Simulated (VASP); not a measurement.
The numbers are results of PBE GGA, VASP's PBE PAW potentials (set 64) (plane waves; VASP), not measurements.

The input files of a VASP run:

File POSCAR:
```
NiSi2(111) slab
1
    3.8557693988     0.0000000000     0.0000000000
   -1.9278846994     3.3391941004     0.0000000000
    0.0000000000     0.0000000000    24.5635604712
Si Ni
6 3
Direct
  0.6666670000   0.3333330000   0.3455102436
  0.3333330000   0.6666670000   0.4681522119
  0.0000000000   0.0000000000   0.4029546291
  0.0000000000   0.0000000000   0.5970453709
  0.6666670000   0.3333330000   0.5318477881
  0.3333330000   0.6666670000   0.6544897564
  0.3333330000   0.6666670000   0.3739379104
  0.0000000000   0.0000000000   0.5000000000
  0.6666670000   0.3333330000   0.6260620896
```

KPOINTS:
```
Automatic mesh
0
Gamma
8 8 1
0 0 0
```

### INCAR
```
SYSTEM = NiSi2(111) slab
PREC = Normal; ENCUT = 400; LREAL = .FALSE.
LASPH = .TRUE.
EDIFF = 1E-6; NELM = 100; NELMIN = 4
ALGO = Normal; LMAXMIX = 4
ISMEAR = 1; SIGMA = 0.1
GGA = PE
LWAVE = .FALSE.; LCHARG = .FALSE.; LORBIT = 11
LVHAR = .TRUE.
DIPOL = 0.5 0.5 0.5
LDIPOL = .TRUE.; IDIPOL = 3
```

POTCAR, in this order: Si Ni (PBE.64 set). Program: vasp_std. Read from the step before: WAVECAR.

What VASP printed:

OSZICAR:
```
       N       E                     dE             d eps       ncg     rms          rms(c)
DAV:   1    -0.504928992173E+02   -0.50493E+02   -0.19321E-03   960   0.682E-01    0.163E-01
DAV:   2    -0.504944111908E+02   -0.15120E-02   -0.15187E-02   960   0.244E+00    0.431E-01
DAV:   3    -0.504925281931E+02    0.18830E-02   -0.79034E-03   968   0.210E+00    0.858E-02
DAV:   4    -0.504925037913E+02    0.24402E-04   -0.73662E-04   960   0.482E-01    0.127E-02
DAV:   5    -0.504925086010E+02   -0.48097E-05   -0.52659E-05   712   0.745E-02    0.484E-03
DAV:   6    -0.504925088746E+02   -0.27355E-06   -0.24651E-06   544   0.163E-02
   1 F= -.50492509E+02 E0= -.50491196E+02  d E =-.393998E-02
```

**OUTCAR**
```
------------------------ aborting loop because EDIFF is reached ----------------------------------------
  FORCE on cell =-STRESS in cart. coord.  units (eV):
  Direction    XX          YY          ZZ          XY          YZ          ZX
  --------------------------------------------------------------------------------------
  Total       -2.7761583     -2.7761581     -0.1279476      0.0000000      0.0000000      0.0000000
  in kB      -14.0640622    -14.0640610     -0.6481847      0.0000000      0.0000000      0.0000000
  external PRESSURE =      -9.5921026 kB  Pullay stress =       0.0000000 kB
  volume of cell :      316.26
      direct lattice vectors                 reciprocal lattice vectors
     3.855769399  0.000000000  0.000000000     0.259351610  0.149736728  0.000000000
    -1.927884699  3.339194100  0.000000000     0.000000000  0.299473457  0.000000000
     0.000000000  0.000000000 24.563560471     0.000000000  0.000000000  0.040710711
 POSITION                                       TOTAL-FORCE (eV/Angst)
 -----------------------------------------------------------------------------------
      1.92789      1.11306      8.48696        -0.000000      0.000000     -0.007166
     -0.00000      2.22613     11.49949        -0.000000     -0.000000     -0.010774
      0.00000      0.00000      9.89800        -0.000000     -0.000000      0.008626
      0.00000      0.00000     14.66556        -0.000000      0.000000     -0.008626
      1.92789      1.11306     13.06408        -0.000000      0.000000      0.010774
     -0.00000      2.22613     16.07660         0.000000     -0.000000      0.007166
     -0.00000      2.22613      9.18525         0.000000     -0.000000      0.000744
      0.00000      0.00000     12.28178        -0.000000      0.000000      0.000000
      1.92789      1.11306     15.37831        -0.000000      0.000000     -0.000744
 -----------------------------------------------------------------------------------
    total drift:                                0.000000      0.000000      0.000000
  FREE ENERGIE OF THE ION-ELECTRON SYSTEM (eV)
  ---------------------------------------------------
  free  energy   TOTEN  =       -50.4925088746 eV

  energy  without entropy=      -50.4885688993  energy(sigma->0) =      -50.49119555

 total charge

# of ion       s       p       d       tot
------------------------------------------
    1        0.817   0.773   0.000   1.589
    2        0.736   0.826   0.000   1.562
    3        0.722   0.852   0.000   1.573
    4        0.722   0.852   0.000   1.573
    5        0.736   0.826   0.000   1.562
    6        0.817   0.773   0.000   1.589
    7        0.545   0.705   8.428   9.678
    8        0.547   0.766   8.414   9.727
    9        0.545   0.705   8.428   9.678
--------------------------------------------------
tot          6.185   7.078  25.270  38.533
```
(Selected blocks of OUTCAR.)

The cell is a thin slab with vacuum, built from NiSi2 (fluorite): (111) face. The run is not spin-polarised, so no magnetic state was tried.
